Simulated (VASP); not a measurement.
Computed with PBE GGA, VASP's PBE PAW potentials (set 64) (plane waves; VASP 6.6.1).

Input for VASP

INCAR:
```
SYSTEM = CsCl
PREC = Accurate; ENCUT = 400; LREAL = .False.
LASPH = .True.
EDIFF = 1E-6; NELM = 100; ALGO = Normal
LMAXMIX = 4
ISMEAR = 0; SIGMA = 0.05
GGA = PE
LWAVE = .False.; LCHARG = .True.
```

**POSCAR**
```
CsCl
1
    0.0000000000     3.5382368603     3.5382368603
    3.5382368603     0.0000000000     3.5382368603
    3.5382368603     3.5382368603     0.0000000000
Cs Cl
1 1
Direct
  0.0000000000   0.0000000000   0.0000000000
  0.5000000000   0.5000000000   0.5000000000
```

KPOINTS:
```
Automatic mesh
0
Gamma
6 6 6
0 0 0
```

POTCAR, in this order: Cs_sv Cl (PBE.64 set). Program: vasp_std.

What VASP printed:

**OUTCAR**
```
 ion  position               nearest neighbor table
   1  0.000  0.000  0.000-
   2  0.500  0.500  0.500-
  LATTYP: Found a face centered cubic cell.
 ALAT       =     7.0764737206
 Subroutine PRICEL returns:
 Original cell was already a primitive cell.
 Subroutine GETGRP returns: Found 48 space group operations
The static configuration has the point symmetry O_h .
The dynamic configuration has the point symmetry O_h .
 Subroutine INISYM returns: Found 48 space group operations
 Subroutine IBZKPT returns following result:
 Found     16 irreducible k-points:

 Following reciprocal coordinates:
            Coordinates               Weight
  0.000000  0.000000  0.000000      1.000000
  0.166667  0.000000  0.000000      8.000000
  0.333333  0.000000  0.000000      8.000000
  0.500000  0.000000  0.000000      4.000000
  0.166667  0.166667  0.000000      6.000000
  0.333333  0.166667  0.000000     24.000000
  0.500000  0.166667  0.000000     24.000000
 -0.333333  0.166667  0.000000     24.000000
 -0.166667  0.166667  0.000000     12.000000
  0.333333  0.333333  0.000000      6.000000
  0.500000  0.333333  0.000000     24.000000
 -0.333333  0.333333  0.000000     12.000000
  0.500000  0.500000  0.000000      3.000000
  0.500000  0.333333  0.166667     24.000000
 -0.333333  0.333333  0.166667     24.000000
 -0.333333  0.500000  0.166667     12.000000
   k-points           NKPTS =     16   k-points in BZ     NKDIM =     16   number of bands    NBANDS=     12
   number of dos      NEDOS =    301   number of ions     NIONS =      2
   total plane-waves  NPLWV =  46656
   dimension x,y,z NGX =    36 NGY =   36 NGZ =   36
   dimension x,y,z NGXF=    72 NGYF=   72 NGZF=   72
   ions per type =               1   1
   PREC   = accura    normal or accurate (medium, high low for compatibility)
   ISTART =      0    job   : 0-new  1-cont  2-samecut
   ICHARG =      2    charge: 1-file 2-atom 10-const
   ISPIN  =      1    spin polarized calculation?
   LNONCOLLINEAR =      F non collinear calculations
   LSORBIT =      F    spin-orbit coupling
   INIWAV =      1    electr: 0-lowe 1-rand  2-diag
   ENCUT  =  400.0 eV  29.40 Ry    5.42 a.u.   8.16  8.16  8.16*2*pi/ulx,y,z
   NELM   =    100;   NELMIN=  2; NELMDL= -5     # of ELM steps
   EDIFF  = 0.1E-05   stopping-criterion for ELM
   LREAL  =      F    real-space projection
   NLSPLINE    = F    spline interpolate recip. space projectors
   LMAXMIX     =    4 max onsite mixed and CHGCAR
   VOSKOWN=      0    Vosko Wilk Nusair interpolation
   EDIFFG = 0.1E-04   stopping-criterion for IOM
   NSW    =      0    number of steps for IOM
   NBLOCK =      1;   KBLOCK =      1    inner block; outer block
   IBRION =     -1    ionic relax: 0-MD 1-quasi-New 2-CG
   NFREE  =      0    steps in history (QN), initial steepest desc. (CG)
   ISIF   =      2    stress and relaxation
   ISYM   =      2    0-nonsym 1-usesym 2-fastsym
   TEIN   =    0.0    initial temperature
   TEBEG  =    0.0;   TEEND  =   0.0 temperature during run
   SMASS  =  -3.00    Nose mass-parameter (am)
   PSTRESS=    0.0 pullay stress
   NELECT =      16.0000    total number of electrons
   EFERMI =   0.00;   METHOD = LEGACY
   ISMEAR =     0;   SIGMA  =   0.05  broadening in eV -4-tet -1-fermi 0-gaus
   IALGO  =     38    algorithm
   LDIAG  =      T    sub-space diagonalisation (order eigenvalues)
   IMIX   =      4    mixing-type and parameters
     AMIX     =   0.40;   BMIX     =  1.00
     AMIX_MAG =   1.60;   BMIX_MAG =  1.00
     AMIN     =   0.10
   GGA     = PE    functional components
   VOSKOWN =     0    Vosko Wilk Nusair interpolation
   LHFCALC =     F    Hartree Fock is set to
...
```

File OSZICAR:
```
       N       E                     dE             d eps       ncg     rms          rms(c)
DAV:   1     0.906476649008E+02    0.90648E+02   -0.56327E+03   384   0.906E+02
DAV:   2     0.448530142305E+00   -0.90199E+02   -0.83359E+02   620   0.168E+02
DAV:   3    -0.699980602870E+01   -0.74483E+01   -0.74134E+01   496   0.554E+01
DAV:   4    -0.709238128139E+01   -0.92575E-01   -0.92544E-01   468   0.762E+00
DAV:   5    -0.709384647463E+01   -0.14652E-02   -0.14651E-02   496   0.939E-01    0.244E+00
DAV:   6    -0.665170708790E+01    0.44214E+00   -0.79549E-01   448   0.479E+00    0.185E+00
DAV:   7    -0.661784661632E+01    0.33860E-01   -0.23586E-01   468   0.248E+00    0.112E+00
DAV:   8    -0.663308452183E+01   -0.15238E-01   -0.19016E-02   416   0.104E+00    0.165E-01
DAV:   9    -0.663666530299E+01   -0.35808E-02   -0.78930E-03   440   0.510E-01    0.151E-01
DAV:  10    -0.663719933021E+01   -0.53403E-03   -0.62120E-04   424   0.199E-01    0.183E-02
DAV:  11    -0.663724750795E+01   -0.48178E-04   -0.96870E-05   472   0.653E-02    0.729E-03
DAV:  12    -0.663725988408E+01   -0.12376E-04   -0.22663E-05   428   0.335E-02    0.568E-03
DAV:  13    -0.663725960979E+01    0.27428E-06   -0.66222E-07   344   0.576E-03
   1 F= -.66372596E+01 E0= -.66372596E+01  d E =-.757735E-18
```

OUTCAR:
```
------------------------ aborting loop because EDIFF is reached ----------------------------------------
  FORCE on cell =-STRESS in cart. coord.  units (eV):
  Direction    XX          YY          ZZ          XY          YZ          ZX
  --------------------------------------------------------------------------------------
  Total        0.0014849      0.0014849      0.0014849     -0.0000000      0.0000000     -0.0000000
  in kB        0.0268542      0.0268542      0.0268542     -0.0000000      0.0000000     -0.0000000
  external PRESSURE =       0.0268542 kB  Pullay stress =       0.0000000 kB
  volume of cell :       88.59
      direct lattice vectors                 reciprocal lattice vectors
     0.000000000  3.538236860  3.538236860    -0.141313321  0.141313321  0.141313321
     3.538236860  0.000000000  3.538236860     0.141313321 -0.141313321  0.141313321
     3.538236860  3.538236860  0.000000000     0.141313321  0.141313321 -0.141313321
 POSITION                                       TOTAL-FORCE (eV/Angst)
 -----------------------------------------------------------------------------------
      0.00000      0.00000      0.00000        -0.000000     -0.000000     -0.000000
      3.53824      3.53824      3.53824         0.000000      0.000000      0.000000
 -----------------------------------------------------------------------------------
    total drift:                                0.000000      0.000000      0.000000
  FREE ENERGIE OF THE ION-ELECTRON SYSTEM (eV)
  ---------------------------------------------------
  free  energy   TOTEN  =        -6.6372596098 eV

  energy  without entropy=       -6.6372596098  energy(sigma->0) =       -6.63725961
```
(Selected blocks of OUTCAR.)

The structure comes from a computed database's CsCl entry (Fm-3m); how it stands against other phases isn't given here. It was relaxed first.
